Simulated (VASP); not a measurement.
Wanted: the native input for a VASP 6.6.1 run.

* Task: relaxation of cell and atoms
* Functional: PBE
* Potentials or basis: VASP PAW PBE potentials, release 64 (H, Pt, Br)
* Cutoff: 600 eV
* k mesh: 6 × 6 × 6
* Occupations: gaussian, width 0.05 eV
* Spin: no spin polarisation
* Further INCAR settings: ALGO = Normal; EDIFF = 1e-06; IBRION = 2; EDIFFG = -0.005; NSW = 40; ISIF = 3

The structure of HPtBr3 lies in POSCAR:

```
HPtBr3
1.0
    4.6842495200      0.0000000000      0.0000000000
    0.0000000000      4.6842495200      0.0000000000
    0.0000000000      0.0000000000      4.6842495200
H Pt Br
1 1 3
Direct
    0.5000000000      0.5000000000      0.5000000000
    0.0000000000      0.0000000000      0.0000000000
    0.5000000000      0.5000000000      0.0000000000
    0.0000000000      0.5000000000      0.5000000000
    0.5000000000      0.0000000000      0.5000000000
```

The cell was built by a generator and needn't be a form met in nature.

The input as run:

INCAR

```
ALGO = Normal
EDIFF = 1E-6
EDIFFG = -0.005
ENCUT = 600
GGA = PE
IBRION = 2
ISIF = 3
ISMEAR = 0
LASPH = True
LCHARG = False
LREAL = False
LWAVE = False
NELM = 60
NSW = 40
PREC = Accurate
SIGMA = 0.05
```

KPOINTS

```
k-points
0
Gamma
  6 6 6
```

Potentials or basis: VASP PAW PBE potentials, release 64 (H, Pt, Br).

The run is started by

```sh
$ cat potpaw_PBE.64/H/POTCAR potpaw_PBE.64/Pt/POTCAR potpaw_PBE.64/Br/POTCAR > POTCAR
$ mpirun -np 1 vasp_std > vasp.out
```

Results of the run:

```yaml
Relaxed_volume: 19.27 Å³/atom
Relaxed_cell: a = 4.585 Å, b = 4.585 Å, c = 4.585 Å, α = 90.00°, β = 90.00°, γ = 90.00°
Space_group_after_relaxing_to_0.05_Å: Pm-3m (No. 221)
Energy_gained_by_relaxing: 9.6 meV/atom
Ionic_steps: 3
Pressure_after_relaxing: 0.0 GPa
Band_gap_on_the_k_mesh: none (metal or under the smearing width)
```

Run time: 2.7 min on 1 thread of Intel(R) Xeon(R) Platinum 8488C (Sapphire Rapids), with other jobs on the host, peak memory 0.28 GiB.
